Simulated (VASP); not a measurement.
OSZICAR of a VASP run on Zn36O35:

**OSZICAR**
```
...
RMM:   2    -0.314361321877E+03   -0.33712E-01   -0.35284E-01  1544   0.134E+00    0.563E-01
RMM:   3    -0.314363757950E+03   -0.24361E-02   -0.44581E-02  1544   0.470E-01    0.305E-01
RMM:   4    -0.314363800457E+03   -0.42507E-04   -0.60195E-03  1557   0.190E-01    0.217E-01
RMM:   5    -0.314363699894E+03    0.10056E-03   -0.15638E-03  1544   0.919E-02    0.609E-02
RMM:   6    -0.314363740803E+03   -0.40909E-04   -0.34030E-04  1532   0.348E-02    0.341E-02
RMM:   7    -0.314363735731E+03    0.50722E-05   -0.46986E-05  1137   0.139E-02
   9 F= -.31436374E+03 E0= -.31434956E+03  d E =-.807411E-01  mag=     2.0000
       N       E                     dE             d eps       ncg     rms          rms(c)
DAV:   1    -0.314362189988E+03    0.15508E-02   -0.30797E+00  1712   0.295E+00    0.192E-01
RMM:   2    -0.314364443356E+03   -0.22534E-02   -0.23500E-02  1544   0.345E-01    0.145E-01
RMM:   3    -0.314364610338E+03   -0.16698E-03   -0.30156E-03  1544   0.120E-01    0.791E-02
RMM:   4    -0.314364613228E+03   -0.28897E-05   -0.40836E-04  1539   0.490E-02    0.560E-02
RMM:   5    -0.314364608034E+03    0.51942E-05   -0.10368E-04  1399   0.234E-02    0.160E-02
RMM:   6    -0.314364611588E+03   -0.35543E-05   -0.22907E-05   982   0.894E-03
  10 F= -.31436461E+03 E0= -.31435044E+03  d E =-.816169E-01  mag=     2.0000
       N       E                     dE             d eps       ncg     rms          rms(c)
DAV:   1    -0.314373477226E+03   -0.88692E-02   -0.15044E+01  1584   0.697E+00    0.575E-01
RMM:   2    -0.314388836788E+03   -0.15360E-01   -0.16779E-01  1544   0.882E-01    0.538E-01
RMM:   3    -0.314389643929E+03   -0.80714E-03   -0.18773E-02  1544   0.291E-01    0.297E-01
RMM:   4    -0.314389474443E+03    0.16949E-03   -0.24838E-03  1559   0.122E-01    0.228E-01
RMM:   5    -0.314389386547E+03    0.87896E-04   -0.82021E-04  1544   0.629E-02    0.776E-02
RMM:   6    -0.314389409820E+03   -0.23273E-04   -0.20547E-04  1514   0.265E-02    0.423E-02
RMM:   7    -0.314389403776E+03    0.60435E-05   -0.34792E-05  1085   0.133E-02
  11 F= -.31438940E+03 E0= -.31437521E+03  d E =-.247922E-01  mag=     2.0000
       N       E                     dE             d eps       ncg     rms          rms(c)
DAV:   1    -0.314389088666E+03    0.32115E-03   -0.23653E+00  1664   0.276E+00    0.231E-01
RMM:   2    -0.314391563824E+03   -0.24752E-02   -0.26955E-02  1544   0.351E-01    0.216E-01
RMM:   3    -0.314391693650E+03   -0.12983E-03   -0.30186E-03  1544   0.116E-01    0.120E-01
RMM:   4    -0.314391666011E+03    0.27639E-04   -0.39931E-04  1555   0.485E-02    0.920E-02
RMM:   5    -0.314391653413E+03    0.12598E-04   -0.13276E-04  1469   0.253E-02    0.316E-02
RMM:   6    -0.314391657940E+03   -0.45267E-05   -0.33747E-05  1098   0.104E-02
  12 F= -.31439166E+03 E0= -.31437746E+03  d E =-.270464E-01  mag=     2.0000
       N       E                     dE             d eps       ncg     rms          rms(c)
DAV:   1    -0.314393763964E+03   -0.21106E-02   -0.30771E+00  1592   0.334E+00    0.275E-01
RMM:   2    -0.314398344811E+03   -0.45808E-02   -0.49303E-02  1544   0.470E-01    0.194E-01
RMM:   3    -0.314398631105E+03   -0.28629E-03   -0.60211E-03  1544   0.168E-01    0.102E-01
RMM:   4    -0.314398604632E+03    0.26473E-04   -0.67307E-04  1562   0.616E-02    0.722E-02
RMM:   5    -0.314398581464E+03    0.23168E-04   -0.18026E-04  1525   0.316E-02    0.301E-02
RMM:   6    -0.314398587187E+03   -0.57224E-05   -0.56574E-05  1288   0.140E-02
  13 F= -.31439859E+03 E0= -.31438438E+03  d E =-.692925E-02  mag=     2.0000
       N       E                     dE             d eps       ncg     rms          rms(c)
DAV:   1    -0.314391641320E+03    0.69401E-02   -0.57896E+00  1600   0.458E+00    0.382E-01
RMM:   2    -0.314400297034E+03   -0.86557E-02   -0.93111E-02  1544   0.645E-01    0.269E-01
RMM:   3    -0.314400829177E+03   -0.53214E-03   -0.11245E-02  1544   0.230E-01    0.141E-01
RMM:   4    -0.314400784271E+03    0.44905E-04   -0.12753E-03  1556   0.851E-02    0.980E-02
RMM:   5    -0.314400744375E+03    0.39896E-04   -0.33929E-04  1544   0.437E-02    0.412E-02
RMM:   6    -0.314400755042E+03   -0.10667E-04   -0.10670E-04  1430   0.192E-02    0.205E-02
RMM:   7    -0.314400753563E+03    0.14794E-05   -0.17104E-05   960   0.843E-03
  14 F= -.31440075E+03 E0= -.31438654E+03  d E =-.909562E-02  mag=     2.0000
       N       E                     dE             d eps       ncg     rms          rms(c)
DAV:   1    -0.314400600063E+03    0.15498E-03   -0.30122E+00  1616   0.325E+00    0.232E-01
RMM:   2    -0.314404818396E+03   -0.42183E-02   -0.45419E-02  1544   0.425E-01    0.139E-01
RMM:   3    -0.314405073393E+03   -0.25500E-03   -0.55279E-03  1544   0.155E-01    0.805E-02
RMM:   4    -0.314405057951E+03    0.15442E-04   -0.58266E-04  1548   0.555E-02    0.600E-02
RMM:   5    -0.314405034644E+03    0.23307E-04   -0.15770E-04  1446   0.276E-02    0.216E-02
RMM:   6    -0.314405039472E+03   -0.48277E-05   -0.47018E-05  1190   0.125E-02
  15 F= -.31440504E+03 E0= -.31439083E+03  d E =-.428591E-02  mag=     2.0000
       N       E                     dE             d eps       ncg     rms          rms(c)
DAV:   1    -0.314393474886E+03    0.11560E-01   -0.97726E+00  1584   0.585E+00    0.427E-01
RMM:   2    -0.314407129154E+03   -0.13654E-01   -0.14715E-01  1544   0.767E-01    0.252E-01
RMM:   3    -0.314407970126E+03   -0.84097E-03   -0.17974E-02  1544   0.281E-01    0.144E-01
RMM:   4    -0.314407930843E+03    0.39283E-04   -0.19288E-03  1551   0.102E-01    0.106E-01
RMM:   5    -0.314407858875E+03    0.71968E-04   -0.50909E-04  1544   0.503E-02    0.387E-02
RMM:   6    -0.314407874040E+03   -0.15164E-04   -0.15386E-04  1428   0.227E-02    0.251E-02
RMM:   7    -0.314407871096E+03    0.29440E-05   -0.26001E-05  1001   0.105E-02
  16 F= -.31440787E+03 E0= -.31439366E+03  d E =-.711753E-02  mag=     2.0000
       N       E                     dE             d eps       ncg     rms          rms(c)
DAV:   1    -0.314406843456E+03    0.10306E-02   -0.22897E+00  1616   0.288E+00    0.272E-01
RMM:   2    -0.314411733025E+03   -0.48896E-02   -0.52497E-02  1544   0.471E-01    0.180E-01
RMM:   3    -0.314412043778E+03   -0.31075E-03   -0.64414E-03  1544   0.172E-01    0.923E-02
RMM:   4    -0.314412023362E+03    0.20416E-04   -0.70951E-04  1568   0.611E-02    0.712E-02
RMM:   5    -0.314411994688E+03    0.28674E-04   -0.18545E-04  1504   0.311E-02    0.279E-02
RMM:   6    -0.314412000663E+03   -0.59754E-05   -0.60672E-05  1295   0.142E-02
  17 F= -.31441200E+03 E0= -.31439779E+03  d E =-.412957E-02  mag=     2.0000
       N       E                     dE             d eps       ncg     rms          rms(c)
DAV:   1    -0.314408860350E+03    0.31343E-02   -0.15984E+00  1584   0.241E+00    0.232E-01
RMM:   2    -0.314412300162E+03   -0.34398E-02   -0.36943E-02  1544   0.395E-01    0.153E-01
RMM:   3    -0.314412523114E+03   -0.22295E-03   -0.45405E-03  1544   0.145E-01    0.775E-02
RMM:   4    -0.314412511512E+03    0.11602E-04   -0.50421E-04  1568   0.514E-02    0.595E-02
RMM:   5    -0.314412492962E+03    0.18550E-04   -0.12858E-04  1448   0.260E-02    0.235E-02
RMM:   6    -0.314412497278E+03   -0.43154E-05   -0.42779E-05  1150   0.119E-02
  18 F= -.31441250E+03 E0= -.31439829E+03  d E =-.462618E-02  mag=     2.0000
       N       E                     dE             d eps       ncg     rms          rms(c)
DAV:   1    -0.314412349532E+03    0.14343E-03   -0.13294E-01  1680   0.694E-01    0.626E-02
RMM:   2    -0.314412620178E+03   -0.27065E-03   -0.29150E-03  1544   0.112E-01    0.410E-02
RMM:   3    -0.314412636701E+03   -0.16522E-04   -0.35743E-04  1496   0.405E-02    0.211E-02
RMM:   4    -0.314412635110E+03    0.15911E-05   -0.37914E-05  1179   0.140E-02
  19 F= -.31441264E+03 E0= -.31439843E+03  d E =-.476401E-02  mag=     2.0000
       N       E                     dE             d eps       ncg     rms          rms(c)
DAV:   1    -0.314411892249E+03    0.74445E-03   -0.14860E+00  1560   0.232E+00    0.195E-01
RMM:   2    -0.314414499371E+03   -0.26071E-02   -0.27788E-02  1544   0.343E-01    0.125E-01
RMM:   3    -0.314414673106E+03   -0.17374E-03   -0.34694E-03  1544   0.126E-01    0.660E-02
RMM:   4    -0.314414663486E+03    0.96208E-05   -0.36738E-04  1547   0.450E-02    0.486E-02
RMM:   5    -0.314414649147E+03    0.14338E-04   -0.96886E-05  1427   0.231E-02    0.201E-02
RMM:   6    -0.314414652155E+03   -0.30075E-05   -0.31062E-05  1063   0.106E-02
  20 F= -.31441465E+03 E0= -.31440045E+03  d E =-.201705E-02  mag=     2.0000
       N       E                     dE             d eps       ncg     rms          rms(c)
DAV:   1    -0.314413493794E+03    0.11554E-02   -0.82163E-01  1568   0.173E+00    0.149E-01
RMM:   2    -0.314414940980E+03   -0.14472E-02   -0.15443E-02  1544   0.256E-01    0.953E-02
RMM:   3    -0.314415039295E+03   -0.98315E-04   -0.19386E-03  1544   0.942E-02    0.495E-02
RMM:   4    -0.314415036014E+03    0.32813E-05   -0.21368E-04  1512   0.344E-02    0.360E-02
RMM:   5    -0.314415028969E+03    0.70450E-05   -0.53950E-05  1271   0.174E-02
  21 F= -.31441503E+03 E0= -.31440083E+03  d E =-.239386E-02  mag=     2.0000
       N       E                     dE             d eps       ncg     rms          rms(c)
DAV:   1    -0.314414467292E+03    0.56872E-03   -0.11095E+00  1576   0.201E+00    0.156E-01
RMM:   2    -0.314416023207E+03   -0.15559E-02   -0.16693E-02  1544   0.273E-01    0.102E-01
RMM:   3    -0.314416127896E+03   -0.10469E-03   -0.20831E-03  1544   0.989E-02    0.528E-02
RMM:   4    -0.314416123905E+03    0.39909E-05   -0.22223E-04  1528   0.353E-02    0.383E-02
RMM:   5    -0.314416117539E+03    0.63666E-05   -0.58673E-05  1317   0.180E-02
  22 F= -.31441612E+03 E0= -.31440192E+03  d E =-.108857E-02  mag=     2.0000
```

Q: Which electronic solver shows in the log?

A: Each ionic step opens with blocked Davidson (DAV) and goes on with RMM-DIIS (RMM). The INCAR had ALGO = Fast.

Q: How was spin treated?

A: Collinear spin (ISPIN = 2): the summary line carries one mag value, 2.00 μB in the cell.

Q: Can the final energy be trusted as converged?

A: The run converged. It stopped with EDIFF = 1E-5, NELM = 100, NSW = 60 and EDIFFG = -0.03 after 22 ionic steps (PBE GGA, plane waves, VASP's PBE PAW potentials (set 64)).  The cell is charged, with a uniform compensating background. The supercell is sampled at Γ alone, which is coarse: total energies, pressure and levels can be off, energies of defects by several tenths of an eV.

The cell is a supercell with a defect, built from ZnO (wurtzite): vac_O, charge +2. The total moment is imposed (NUPDOWN = 2), which holds the cell in a triplet. This is an excited state: the oxygen vacancy at charge +2 has a closed-shell ground state.
